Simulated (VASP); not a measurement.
Calculation: PBEsol GGA, VASP's PBE PAW potentials (set 64) (plane waves; VASP 6.6.1).

A VASP calculation is set up with these files.

INCAR:
```
SYSTEM = Y
PREC = Accurate
ENCUT = 500
EDIFF = 1E-6
NELM = 100
ALGO = Normal
LREAL = .FALSE.
LASPH = .TRUE.
ISMEAR = 1
SIGMA = 0.1
GGA = PS
LMAXMIX = 4
LWAVE = .FALSE.
LCHARG = .FALSE.
IBRION = 2
ISIF = 3
NSW = 40
EDIFFG = -0.02
PSTRESS = 100
```

File POSCAR:
```
Y
1.0
  1.6816370793  -2.9126812014   0.0000000000
  1.6816370793   2.9126812014   0.0000000000
  0.0000000000   0.0000000000   5.2911985354
Y
2
Direct
  0.3333330000   0.6666670000   0.2500000000
  0.6666670000   0.3333330000   0.7500000000
```

KPOINTS:
```
Automatic mesh
0
Gamma
12 12 7
0 0 0
```

POTCAR, in this order: Y_sv (PBE.64 set). Program: vasp_std.

**Question.** What does the run give for the energy per atom (σ→0), pressure, band gap (on the k-mesh)?

**Answer.** 
```yaml
energy per atom (σ→0): -6.669 eV/atom
band gap (on the k-mesh): none (metal, semimetal or under 0.01 eV)
pressure: 9.95 GPa
```

OSZICAR:
```
...
DAV:   7    -0.133482647550E+02    0.56073E-02   -0.77435E-01  3304   0.591E+00    0.195E+00
DAV:   8    -0.133373631832E+02    0.10902E-01   -0.13815E-01  2743   0.252E+00    0.528E-01
DAV:   9    -0.133375182166E+02   -0.15503E-03   -0.55103E-03  2875   0.602E-01    0.224E-01
DAV:  10    -0.133374418769E+02    0.76340E-04   -0.58086E-04  3084   0.204E-01    0.410E-02
DAV:  11    -0.133374465373E+02   -0.46603E-05   -0.32096E-05  3028   0.423E-02    0.351E-02
DAV:  12    -0.133374444187E+02    0.21186E-05   -0.58082E-06  2685   0.225E-02    0.491E-03
DAV:  13    -0.133374445915E+02   -0.17276E-06   -0.32041E-07  1406   0.593E-03
   1 F= -.10102263E+02 E0= -.10102206E+02  d E =-.101023E+02
```

The crystal is elemental Y in the hcp structure. It was relaxed first under an external pressure of 10 GPa. With PSTRESS set, F and E0 in the last line of OSZICAR include the pressure–volume term; the energy per atom in the answer doesn't.
